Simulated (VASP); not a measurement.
Input of a VASP 6.6.1 run:

File INCAR:

```
SYSTEM = VGa3Co
  PREC = Accurate
  ENCUT = 520
  EDIFF = 1E-6
  ISMEAR = -1
  SIGMA = 0.0211
  LREAL = .FALSE.
  LASPH = .TRUE.
  NELM = 60
  ALGO = Fast
  ISIF = 2
  LWAVE = .FALSE.
  LCHARG = .FALSE.
  GGA = PE
  NBANDS = 72
```

KPOINTS

```
Automatic mesh
0
G
  5 5 5
  0 0 0
```

POSCAR

```
VGa3Co
1.0
    3.7119420000      0.0000000000      0.0000000000
    1.8559710000    -10.7145700000      0.0000000000
    0.0000000000      0.0000000000     -3.6386800000
Co Ga V
2 6 2
Direct
    0.2050000000      0.5900000000      0.7500000000
    0.7950000000      0.4100000000      0.2500000000
    0.6530000000      0.6940000000      0.7500000000
    0.3470000000      0.3060000000      0.2500000000
    0.3260000000      0.3480000000      0.7500000000
    0.6740000000      0.6520000000      0.2500000000
    0.5250000000      0.9500000000      0.7500000000
    0.4750000000      0.0500000000      0.2500000000
    0.9280000000      0.1440000000      0.7500000000
    0.0720000000      0.8560000000      0.2500000000
```

Potentials or basis: VASP PAW PBE potentials, release 64 (Co, Ga_d, V_sv).

Command:

```bash
$ cat potpaw_PBE.64/Co/POTCAR potpaw_PBE.64/Ga_d/POTCAR potpaw_PBE.64/V_sv/POTCAR > POTCAR
$ mpirun -np 1 vasp_std > vasp.out
```

Problem. Predict the pressure.

Solution. 34.8 GPa.

Problem. Predict the band gap on the k mesh.

Solution. None (metal or under the smearing width).

Stress tensor (GPa, compression positive):
```
 -0.03   0.00   0.00
  0.00   2.24   0.00
  0.00   0.00 102.05
```

Caveat: the pressure on the cell as given is tens of GPa; forces of over 1 eV/Å show positions far from the minimum, so gaps and moduli don't describe the material at rest. Spin polarisation is off, so any magnetic state and its effect on volume and gap are missing.

Timing: the PBE single point behind this (10 atoms in its input) took 4.7 min of wall time on one MPI rank of Intel Xeon 6975P-C (Granite Rapids). The host was shared, so the time is rough.
